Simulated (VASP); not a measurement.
# LuSb in VASP 6.6.1, single-point calculation

INCAR

```
LCHARG = .FALSE.
LWAVE = .FALSE.
GGA = PE
NELM = 80
NBANDS = 14
NSW = 0
ISIF = 2
IBRION = -1
EDIFF = 0.0001
LREAL = .FALSE.
IMIX = 1
SIGMA = 0.02
ISMEAR = -1
ENCUT = 520
LASPH = .TRUE.
AMIX = 0.4
PREC = Accurate
```

KPOINTS

```
KPOINTS created by Atomic Simulation Environment
0
Gamma
6 6 6
0 0 0
```

POSCAR

```
Lu Sb
 1.0000000000000000
     0.0000000000000000    3.4020389097477972    3.4020389097477972
     3.4020389097477972    0.0000000000000000    3.4020389097477972
     3.4020389097477972    3.4020389097477972    0.0000000000000000
 Lu  Sb
   1   1
Cartesian
  0.0000000000000000  0.0000000000000000  0.0000000000000000
  1.7010194548738986  1.7010194548738986  1.7010194548738986
```

The recommended PBE PAW datasets give the neutral cell 14 valence electrons.

Command

```
mpirun -np 1 vasp_std
```

OSZICAR

```
N       E                     dE             d eps       ncg     rms          rms(c)
DAV:   1     0.416602463622E+02    0.41660E+02   -0.60257E+03   672   0.894E+02
DAV:   2    -0.790169385494E+01   -0.49562E+02   -0.46009E+02   768   0.337E+02
DAV:   3    -0.100830760063E+02   -0.21814E+01   -0.21682E+01   660   0.451E+01
DAV:   4    -0.101081299381E+02   -0.25054E-01   -0.25041E-01   680   0.403E+00
DAV:   5    -0.101089384095E+02   -0.80847E-03   -0.80844E-03   624   0.703E-01    0.176E+01
DAV:   6    -0.966293472448E+01    0.44600E+00   -0.66228E-01   744   0.851E+00    0.113E+01
DAV:   7    -0.962733970353E+01    0.35595E-01   -0.12572E-01   800   0.343E+00    0.714E+00
DAV:   8    -0.962882131369E+01   -0.14816E-02   -0.98373E-03   756   0.111E+00    0.435E+00
DAV:   9    -0.963125410382E+01   -0.24328E-02   -0.18543E-03   756   0.489E-01    0.262E+00
DAV:  10    -0.963272273166E+01   -0.14686E-02   -0.63945E-04   700   0.259E-01    0.157E+00
DAV:  11    -0.963351709073E+01   -0.79436E-03   -0.26945E-04   642   0.160E-01    0.931E-01
DAV:  12    -0.963393480199E+01   -0.41771E-03   -0.12739E-04   396   0.106E-01    0.553E-01
DAV:  13    -0.963415216685E+01   -0.21736E-03   -0.60876E-05   324   0.800E-02    0.329E-01
DAV:  14    -0.963426493622E+01   -0.11277E-03   -0.36982E-05   310   0.835E-02    0.195E-01
DAV:  15    -0.963432341892E+01   -0.58483E-04   -0.23229E-05   296   0.102E-01
   1 F= -.96343234E+01 E0= -.96343234E+01  d E =-.548759E-11
```

From OUTCAR

```
k-points           NKPTS =     16   k-points in BZ     NKDIM =     16   number of bands    NBANDS=     14

   NELECT =      14.0000    total number of electrons

   dimension x,y,z NGX =    36 NGY =   36 NGZ =   36
   dimension x,y,z NGXF=    72 NGYF=   72 NGZF=   72

  energy-cutoff  :      520.00
  volume of cell :       78.75
      direct lattice vectors                 reciprocal lattice vectors
     0.000000000  3.402038910  3.402038910    -0.146970688  0.146970688  0.146970688
     3.402038910  0.000000000  3.402038910     0.146970688 -0.146970688  0.146970688
     3.402038910  3.402038910  0.000000000     0.146970688  0.146970688 -0.146970688

 k-points in reciprocal lattice and weights: KPOINTS created by Atomic Simulation Env
   0.00000000  0.00000000  0.00000000       0.005
   0.16666667  0.00000000  0.00000000       0.037
   0.33333333  0.00000000  0.00000000       0.037
   0.50000000  0.00000000  0.00000000       0.019
   0.16666667  0.16666667  0.00000000       0.028
   0.33333333  0.16666667  0.00000000       0.111
   0.50000000  0.16666667  0.00000000       0.111
  -0.33333333  0.16666667  0.00000000       0.111
   ...

 E-fermi :   2.0811

 k-point     1 :       0.0000    0.0000    0.0000
  band No.  band energies     occupation
      1     -24.8978      2.00000
      2     -24.8978      2.00000
      3     -24.8978      2.00000
      4      -6.5395      2.00000
      5       1.2339      2.00000
      6       1.2339      2.00000
      7       1.2339      2.00000
      8       4.4014      0.00000
      9       4.8169      0.00000
     10       4.8169      0.00000
     11       8.3180      0.00000
     12       8.3180      0.00000
     13       8.3180      0.00000
     14       8.9560      0.00000

 k-point     2 :       0.1667    0.0000    0.0000
  band No.  band energies     occupation
      1     -24.9025      2.00000
      2     -24.8985      2.00000
      3     -24.8985      2.00000
      4      -6.3803      2.00000
      5       0.6492      2.00000
      6       1.2970      2.00000
      7       1.2970      2.00000
      8       4.7057      0.00000
      9       4.7057      0.00000
     10       5.2890      0.00000
     11       6.8815      0.00000
     12       8.0940      0.00000
     13       8.0940      0.00000
     14       8.6177      0.00000

 k-point     3 :       0.3333    0.0000    0.0000
  band No.  band energies     occupation
      1     -24.9120      2.00000
      2     -24.9000      2.00000
      3     -24.9000      2.00000
      4      -6.0264      2.00000
      5      -0.1489      2.00000
      6       1.3991      2.00000
      7       1.3991      2.00000
      8       4.7695      0.00000
      9       4.7695      0.00000
     10       5.0971      0.00000
     11       6.3703      0.00000
     12       7.0607      0.00000
     13       7.0607      0.00000
     14       9.1280      0.00000

 k-point     4 :       0.5000    0.0000    0.0000
  band No.  band energies     occupation
      1     -24.9167      2.00000
      2     -24.9007      2.00000
      3     -24.9007      2.00000
      4      -5.8265      2.00000
      5      -0.4779      2.00000
      6       1.4345      2.00000
      7       1.4345      2.00000
      8       4.4409      0.00000
      9       5.0627      0.00000
     10       5.0627      0.00000
     11       6.3330      0.00000
     12       6.3330      0.00000
     13       6.4463      0.00000
     14      10.5859      0.00000

 ...

  Total        0.3763934      0.3763934      0.3763934     -0.0000000      0.0000000      0.0000000
  in kB        7.6578140      7.6578140      7.6578140     -0.0000000      0.0000000      0.0000000
  external PRESSURE =       7.6578140 kB  Pullay stress =       0.0000000 kB

 POSITION                                       TOTAL-FORCE (eV/Angst)
 -----------------------------------------------------------------------------------
      0.00000      0.00000      0.00000        -0.000000     -0.000000     -0.000000
      1.70102      1.70102      1.70102         0.000000      0.000000      0.000000
 -----------------------------------------------------------------------------------
    total drift:                               -0.000000     -0.000000     -0.000000

  FREE ENERGIE OF THE ION-ELECTRON SYSTEM (eV)
  ---------------------------------------------------
  free  energy   TOTEN  =        -9.6343234189 eV

  energy  without entropy=       -9.6343234189  energy(sigma->0) =       -9.63432342
```

It converged. Results: gap between bands v and c on the k mesh 1.54 eV; least direct gap on the k mesh 1.54 eV; pressure 0.8 GPa. Band v is the last that the valence electrons fill when counted band by band, and c is the next.

On sound settings PBE gives a gap of 1.54 eV on its mesh and a pressure of 0.7 GPa for the intended cell.

The run took about 22 s on one core of a shared host (Intel Xeon Platinum 8488C) and held 0.18 GiB at most.
